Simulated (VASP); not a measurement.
BeSe (space group F-43m): the measured cell of entry 9008837 of the Crystallography Open Database is

BeSe has the cubic space group F-43m (No. 216), the zinc blende structure, Pearson symbol cF8. Lattice parameters: a = 5.070 Å, b = 5.070 Å, c = 5.070 Å, α = 90.00°, β = 90.00°, γ = 90.00°. Be on 4a is coordinated by 4 Se at 2.195 Å (tetrahedral). Se on 4d is coordinated by 4 Be at 2.195 Å (tetrahedral). (Neighbours: up to the widest gap in distance over summed covalent radii, below 1.35, at either atom; cation-cation and far metal-metal contacts left out.)
(The calculation used a cell of 2 atoms; values per cell refer to that cell.)

All values below come from SCAN meta-GGA, VASP's PBE PAW potentials (set 64) (plane waves; VASP). Run with 400 eV cut-off, 10×10×10 Γ-centred mesh, tetrahedra with Blöchl corrections, potentials Be Se.

The calculation is for a static lattice at zero pressure; the measurement, whose temperature isn't given here, holds thermal and zero-point expansion. The entry's conditions were not checked, so it may have been measured under pressure.

How far does the relaxed conventional cell lie from the measured one?

```csv
,measured,computed,difference
a (Å),5.070,5.153,+1.6 %
V (Å³/atom),16.29,17.10,+5.0 %
```

The structure comes from a measured BeSe entry (F-43m) of the Crystallography Open Database, whose conditions weren't checked. It was relaxed first. Symmetry was kept, so distortions that lower it aren't found.
